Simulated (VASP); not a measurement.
A cell of TiAl (L1_0) near equilibrium:

```
CELL_PARAMETERS angstrom
      2.82335     0.00000     0.00000
      0.00000     2.82335     0.00000
      0.00000     0.00000     4.05982
ATOMIC_POSITIONS crystal
  Ti 0.00000 0.00000 0.00000
  Al 0.50000 0.50000 0.50000
```

The numbers are results of PBE GGA, VASP's PBE PAW potentials (set 64) (plane waves; VASP), not measurements.

```json
[
 {"run": "as it is", "ΔE (meV/atom)": "0.0", "σxx": "0.27", "σyy": "0.27", "σzz": "0.24", "largest shear component, with its sign (GPa)": "0.00", "largest force (eV/Å)": "0.000"},
 {"run": "after one change", "ΔE (meV/atom)": "0.7", "σxx": "0.27", "σyy": "0.28", "σzz": "0.28", "largest shear component, with its sign (GPa)": "0.00", "largest force (eV/Å)": "0.112"}
]
```
Stress is in GPa, positive when the cell is compressed.

### Question
Which change was made?
A. atom 1 (Ti) moved by 0.025 Å along x
B. biaxial strain of -1.0 % in the xy plane
C. atom 2 (Al) moved by -0.150 Å along x
D. atom 2 (Al) moved by 0.150 Å along x

### Answer
A, atom 1 (Ti) moved by 0.025 Å along x

The compound is TiAl in the L1_0 structure. The electron count is odd and the run is not spin-polarised, which forces a metal.
